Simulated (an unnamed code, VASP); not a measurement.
# Cross-check of CoIBr (1T-CoBrI monolayer) between VASP and the unnamed code

One calculation is typed for both programs; each brings its own data sets. How far apart do they land? The structure shown is the start of the unnamed-code relaxation below; VASP solves that cell, so the two are compared at the walk's first step.

Program: the unnamed code. Level of theory: plane waves, with VASP 6.6.1 beside it; PBE with D3(BJ). Results are calculated unless marked as measured.

**1. The structure**

The cell holds 3 atoms: 1 I, 1 Co and 1 Br. Cell: a = 3.680 Å, b = 3.680 Å, c = 36.363 Å, α = 90.0°, β = 90.0°, γ = 120.0°. Vacuum lies along c.

**2. The unnamed code: relaxation, PBE with D3(BJ)**

The unnamed code runs on its PAW soft_1 files.

The two programs are compared at the cell with which this relaxation starts, whose forces are those of its first step.

input.yaml reads:

```yaml
crystal:
  lattice:
    - [3.680201, 0.0, 0.0]
    - [-1.8401005, 3.187147557, 0.0]
    - [0.0, 0.0, 36.3626390714]
  atoms:
    - { symbol: I, position: [0.6666666667, 0.3333333333, 0.4633877087] }
    - { symbol: Co, position: [0.0, 0.0, 0.5049295303], spin: 3.0 }
    - { symbol: Br, position: [0.3333333333, 0.6666666667, 0.5366122913] }
  periodic: [true, true, false]
magnetization:
  spin_polarized: true
kpoints:
  mp_grid: { grid: [12, 12, 1] }
hamiltonian:
  xc: pbe
  dispersion: d3bj
  pseudopotentials: { kind: paw, paw: { folder: soft_1 } }
scf:
  occupations: { method: fermi_dirac, width: 0.05 }
  convergence: { dr2_threshold: 1.0e-09 }
relax:
  f_tol: 0.004
  max_steps: 90
  cell: {}
output:
  write_potential: true
  write_density: true
  volumetric_format: npy
```

Started as:

```console
> dft run input.yaml --threads 4 --pin off --max-ram 6144MiB --backend cpu --events-out ev --progress --plain --runs-dir out
```

Numbers of over 12 decimals in the logs are rounded to 6 here.

The log of the run:

```text
Warning: relax.cell: scf.convergence.dr2_threshold = 1e-9 eV is looser than the 1.87099573969e-10 eV advised for a relaxation that steers and ends on the stress (1e-10 eV for each atom of the cell: 3, times the square of relax.cell.stress_2d_tol = 0.05 N/m over 12.7 Å (the atoms' height at the walk's start and 5 Å past either face), 3.949e-2 GPa, over a crystal's default 0.05). What an SCF threshold leaves in a stress goes as its square root, and in the free energy as the threshold itself, and one threshold admits the most on a small cell: [figures from the program's tests cut] Set scf.convergence.dr2_threshold to 1.87099573969e-10 eV or tighter. [rest of the remark cut]
Engine: dft, aarch64-unknown-linux-gnu
Pseudopotentials: kind: paw
Pseudopotential: I, paw, valence charge 17, recommended cutoff 420 eV (normal), soft_1/I.paw
Pseudopotential: Co, paw, valence charge 17, recommended cutoff 420 eV (normal), soft_1/Co.paw
Pseudopotential: Br, paw, valence charge 7, recommended cutoff 420 eV (normal), soft_1/Br.paw
Functional definition: PBE
  parameter kappa = 0.804
  parameter beta = 0.066725
  exchange = pbe_x(kappa = kappa, mu = beta*pi^2/3)
  correlation = pbe_c(beta = beta)
Crystal: 3 atoms, lattice volume = 426.510 Å³
Basis set: ecut = 420 eV, 8305 PW (Γ), exchange–correlation on 50×50×500 points (8 copies of the dense FFT grid, shifted against one another)
Bands: 27, of which v1, the nominal top of the filled ones, is band 21 counted from 1 (20 counted from 0)
Symmetry: 6 space group operations
Space group: P3m1 (ITA 156), of the structure as read, at distance tolerance 7.5e-5 Å
Magnetic group: BNS 156.49 (UNI 1279), of the structure as read, at distance tolerance 7.5e-5 Å
k-points: 19 of 144 (time reversal used)
Non-local potential: I, projectors of the file, l = 0: 2, l = 1: 2, l = 2: 2, l = 3: 1
Non-local potential: Co, projectors of the file, l = 0: 3, l = 1: 2, l = 2: 3, l = 3: 1
Non-local potential: Br, projectors of the file, l = 0: 2, l = 1: 2, l = 2: 2
PAW form: soft (Blöchl's): semilocal exchange-correlation on the pseudo side does not see the compensation charge
PAW one-centre angular grid: I, 590 points (default); XC on 64 Gauss nodes
PAW one-centre angular grid: Co, 590 points (default); XC on 64 Gauss nodes
PAW one-centre angular grid: Br, 110 points (default); XC on 64 Gauss nodes
Initial density: superposition of atomic densities (neutral atoms: chi_scale 0, normalization atom)
Starting moments: Σ|m| = 3 μB on 1 of 3 sites
Initial wavefunctions: pseudopotential atomic-orbital guess
Functional: x = pbe(κ = 0.804, μ = 0.219515), c = pbe(β = 0.066725)
iter 1 solved again at ethr=1.28e-3 eV; its pass at ethr=3.10e-3 eV (dr2=5.24e-1 eV) is discarded
SCF iter   1: F=—  HF=-15421.642834 eV  |F-HF|=—  |Δ(HF+E_count)|=         —  Δρ=1.17e-2 (↑4.90e-3 ↓1.17e-2)  dr2=5.30e-1  dr2_m=1.50e-1  M=2.972 μB ∫|m|=2.978 μB  β_m=0.30  ethr=1.28e-3  ⟨swp⟩=1.5  Hψ=10710  notcnv=0
Mixer restart at iter 1: flushing history
preconditioner: auto → LDOS  [metal: Δε(μ)=0.037 eV  Ē_g=10.113 eV  σ=0.050 eV  W_gap=0.18  n_scr=20 (ndim 8)  ℏωp=8.6 eV  f_vac=0.813  D(μ)=5.61/eV (n_scr^D=16)]
spin=Collinear: LDOS preconditioning applied to the charge; magnetization (m = ρ↑ − ρ↓) channel mixes plain (no charge-response kernel on spin).
SCF iter   2: F=—  HF=-15422.137712 eV  |F-HF|=—  |Δ(HF+E_count)|=   4.95e-1  Δρ=9.06e-3 (↑3.74e-3 ↓9.06e-3)  dr2=1.83e-1  dr2_m=1.21e-1  M=2.918 μB ∫|m|=2.926 μB  β_m=0.65  ethr=1.28e-3  ⟨swp⟩=4.7  Hψ=2318  notcnv=0  defer=21
SCF iter   3: F=—  HF=-15423.141008 eV  |F-HF|=—  |Δ(HF+E_count)|=         —  Δρ=2.49e-2 (↑2.05e-2 ↓2.49e-2)  dr2=3.10e-1  dr2_m=1.98e0  M=1.574 μB ∫|m|=1.691 μB  β_m=0.65  ethr=4.47e-4  ⟨swp⟩=5.2  Hψ=2816  notcnv=0  defer=53
Mixer restart at iter 3: flushing history
SCF iter   4: F=—  HF=-15423.243493 eV  |F-HF|=—  |Δ(HF+E_count)|=   1.02e-1  Δρ=1.98e-2 (↑1.65e-2 ↓1.98e-2)  dr2=1.21e-1  dr2_m=1.27e0  M=1.072 μB ∫|m|=1.223 μB  β_m=0.37  ethr=4.47e-4  ⟨swp⟩=3.7  Hψ=2183  notcnv=0  defer=50
SCF iter   5: F=—  HF=-15423.282034 eV  |F-HF|=—  |Δ(HF+E_count)|=   3.85e-2  Δρ=2.47e-3 (↑1.23e-3 ↓2.47e-3)  dr2=5.13e-2  dr2_m=4.51e-3  M=1.000 μB ∫|m|=1.079 μB  β_m=0.56  ethr=2.96e-4  ⟨swp⟩=4.3  Hψ=2459  notcnv=0  defer=49
[...]
SCF iter   5: F=—  HF=-15423.376021 eV  |F-HF|=—  |Δ(HF+E_count)|=   9.76e-6  Δρ=6.84e-7 (↑6.84e-7 ↓5.46e-7)  dr2=3.25e-9  dr2_m=3.15e-11  M=1.002 μB ∫|m|=1.097 μB  β_m=0.54  ethr=1.31e-11  ⟨swp⟩=4.0  Hψ=2681  notcnv=0  defer=2
SCF iter   6: F=—  HF=-15423.376021 eV  |F-HF|=—  |Δ(HF+E_count)|=   3.24e-7  Δρ=4.04e-7 (↑4.04e-7 ↓2.83e-7)  dr2=1.17e-9  dr2_m=2.12e-11  M=1.002 μB ∫|m|=1.097 μB  β_m=0.28  ethr=7.94e-12  ⟨swp⟩=2.3  Hψ=1376  notcnv=0  defer=2
SCF iter   7: F=—  HF=-15423.376021 eV  |F-HF|=—  |Δ(HF+E_count)|=   3.12e-8  Δρ=9.00e-8 (↑9.00e-8 ↓5.13e-8)  dr2=7.48e-11  dr2_m=7.18e-12  M=1.002 μB ∫|m|=1.097 μB  β_m=0.44  ethr=2.85e-12  ⟨swp⟩=2.8  Hψ=1986  notcnv=0  defer=2
iter 8 met the thresholds in force, and the SCF goes on: an eigenvalue changes by 2.26 meV, over its tolerance of 0.05 meV (output.eigenvalues, Limitations)
SCF iter   8: F=-15423.376021 eV  HF=-15423.376021 eV  |F-HF|=9.37e-9  |Δ(HF+E_count)|=   3.90e-8  Δρ=5.10e-8 (↑2.97e-8 ↓5.10e-8)  dr2=7.86e-11  dr2_m=7.21e-13  M=1.002 μB ∫|m|=1.097 μB  β_m=0.46  ethr=1.00e-12  ⟨swp⟩=17.1  Hψ=7514  notcnv=0
iter 9 met the thresholds in force, and the SCF goes on: an eigenvalue changes by 1.33 meV, over its tolerance of 0.05 meV (output.eigenvalues, Limitations)
SCF iter   9: F=-15423.376021 eV  HF=-15423.376021 eV  |F-HF|=2.31e-8  |Δ(HF+E_count)|=   1.36e-8  Δρ=1.24e-8 (↑1.21e-8 ↓1.24e-8)  dr2=4.17e-12  dr2_m=6.08e-14  M=1.002 μB ∫|m|=1.097 μB  β_m=1.00  ethr=1.00e-12  ⟨swp⟩=8.7  Hψ=5519  notcnv=0
Mixer restart at iter 9: flushing history
iter 10 met the thresholds in force, and the SCF goes on: an eigenvalue changes by 0.07 meV, over its tolerance of 0.05 meV (output.eigenvalues, Limitations)
SCF iter  10: F=-15423.376021 eV  HF=-15423.376021 eV  |F-HF|=1.18e-10  |Δ(HF+E_count)|=   2.32e-8  Δρ=5.86e-8 (↑5.86e-8 ↓4.84e-8)  dr2=2.34e-10  dr2_m=1.63e-13  M=1.002 μB ∫|m|=1.097 μB  β_m=1.00  ethr=1.00e-12  ⟨swp⟩=9.4  Hψ=5924  notcnv=0  κ⁻¹=1.0e0(r=1)
SCF iter  11: F=-15423.376021 eV  HF=-15423.376021 eV  |F-HF|=7.28e-11  |Δ(HF+E_count)|=    0.00e0  Δρ=1.25e-8 (↑1.25e-8 ↓1.23e-8)  dr2=3.39e-12  dr2_m=2.19e-15  M=1.002 μB ∫|m|=1.097 μB  ethr=1.00e-12  ⟨swp⟩=7.3  Hψ=5285  notcnv=0
SCF 6 converged in 11 iterations: F = -15423.376021 eV  dr2 = 3.39e-12
relax step   6: F+E_penalty+E_count = -15423.37602136 eV  Δ(F+E_penalty+E_count) = -2.947e-4 eV  max|allowed force component| = 3.497e-4 eV/Å  Δτ_max = 0.0000 Å  P = -0.001 N/m  Ω = 433.858 Å³  fix = [c, alpha, beta]  reactions: c -0.000 N/m  stress off target by 1.01e-3 N/m on what of the cell is left free  SCF on the basis re-selected at this cell (its energy is not comparable with the rows above)  (11 SCF iters)
basis re-selected at this cell: Δ(F+E_penalty+E_count) = -2.947e-4 eV, ΔP = -0.003 N/m vs the last step (what re-selecting the basis moved, of the pressure what is left beyond the Pulay correction that the steps carried, after the strain that the cell walked since its last selection, with what the two solves' SCF thresholds leave and, on support functions, any second-order correction that the steps lacked; it is no m [...]
WARN: The output density's exchange-correlation potential varies sharply where the density is thin. Do not read a vacuum level from v_tot or v_xc, or from such a field of the output density. On a cell that repeats whose density bears no net charge and no dipole along the vacuum's axis use v_es (v_loc + v_h of the components); under efield.dipole_correction with no amplitude use v_es + v_field, which holds any externa [...]
SCF converged after 11 iterations
an eigenvalue changed by more than its tolerance at an iteration that met the thresholds in force, so the SCF went on 3 times, its first undamped step at iteration 9: the last check found none over its tolerance
Magnetization: 1.0015 μB (21.0008 up, 19.9992 down)
Absolute magnetization: 1.0955 μB (∫|ρ↑−ρ↓|, with the PAW one-centre terms)
Spin contamination: 0.0525 ħ² per cell (⟨S²⟩ above its minimum at these occupations)
Per-site moments (μB) at R_I (Å): [(-0.00820513, 1.072682), (0.936683, 1.042623), (0.026381, 1.042623)]
Free energy (F): -15423.376021 eV
Harris-Foulkes:  -15423.376021 eV  (|F-HF|=7.28e-11)
Internal energy: -15423.352144 eV  (E = F + TS)
E sigma→0 (E₀):  -15423.364083 eV
Entropy (-TS):   -0.023877 eV (-7.959 meV/atom)
Fermi energy:    -4.829302 eV
--- Per-component energies (eV) ---
  E_band       = -1301.738578
  E_kinetic    = 584.224934
  E_local      = -104983.970700  (includes V_loc(G=0)·N_el)
  E_nonlocal   = 609.089998
  E_hartree    = 51862.984034
  E_xc         = -395.309839
  E_vxc        = -336.405610  (∫ρ·V_xc dr)
  E_paw        = -8676.079479  (= ΣΔE_a)
  E_vpaw       = -900.643021  (= ΣTr[D̂ρ^β])
  E_aug_tail   = -0.002505  (compensation charges beyond the density's cutoff)
  E_ewald      = 45576.423228
  E_disp       = -0.711815  (pairwise vdW)
  E_smearing   = -0.023877  (= −TS)
  E_closure    = -0.000000  (closes the sum)
  Σ components = -15423.376021   (vs F -15423.376021, Δ=0.00e0)
--- Forces (eV/Å), atoms counted from 1 ---
  atom   1  I      0.00000000    -0.00000000     0.00034961
  atom   2  Co    -0.00000000    -0.00000000    -0.00002464
  atom   3  Br     0.00000000     0.00000000    -0.00032515
  max |Σ_I F_I| component: 1.78e-7 eV/Å
--- 2D stress c σ (N/m, compression-positive) ---
       -0.001007       0.000000       0.000000
        0.000000      -0.001007       0.000000
        0.000000       0.000000      -0.000000
  P = ½ c Tr σ = -0.0010 N/m
--- Band table (eV; the first three rows and the last of 38) ---
  k-point 0 ↑: bands = [... 17 lower, -6.2261, -6.2261, -5.8557, -4.2443, -4.2443, -1.4182, -0.5617, -0.1174, ... 2 higher]
  k-point 1 ↑: bands = [... 17 lower, -6.1595, -5.9841, -5.7219, -4.5432, -4.3183, -1.2142, -0.3929, 0.0356, ... 2 higher]
  k-point 2 ↑: bands = [... 17 lower, -6.1818, -5.7822, -5.6114, -5.0408, -4.4693, -0.7822, -0.0408, 0.2980, ... 2 higher]
  k-point 18 ↓: bands = [... 17 lower, -5.5387, -5.2805, -5.1901, -4.0291, -3.6485, -0.1702, 1.1522, 2.1825, ... 2 higher]
  the weakly bound empty levels are not read free of the cell's end (no_gap_told)
--- Relaxed structure (5 steps of the walk, 5 accepted, 1 SCFs on fresh bases) ---
  F+E_penalty+E_count = -15423.37602136 eV   max|allowed force component| = 3.497e-4 eV/Å   (the final SCF, on the basis selected at the relaxed cell)
  cell:  # Å, volume = 433.8581 Å³
    - [3.711768, 1.168218795233225e-18, 0]
    - [-1.855884, 3.214486, 0]
    - [0, 0, 36.3626390714]
  atoms:
    - { symbol: I, position: [0.666667, 0.333333, 0.462351] }
    - { symbol: Co, position: [-2.269350133429403e-18, 0, 0.502861] }
    - { symbol: Br, position: [0.333333, 0.666667, 0.539718] }
```

The job ended after 98 s (4 threads of Arm Neoverse V1, shared host; peak memory 0.94 GiB).

[end of part 1 of 2]

[Lines on the potential files, build, host, timing and source positions are cut from VASP's logs without a mark.]

[Logs are printed without paths, hosts, clocks, repeated set-up lines and the standing remarks that a program may print on its own settings, such as how far it seeks lower states.]

[Hosts, paths, dates, database ids (printed as entryN), source tags and the programs' standing remarks are cut or masked in the printed files.]

[VASP runs that did not converge can be left out without a line of their own.]
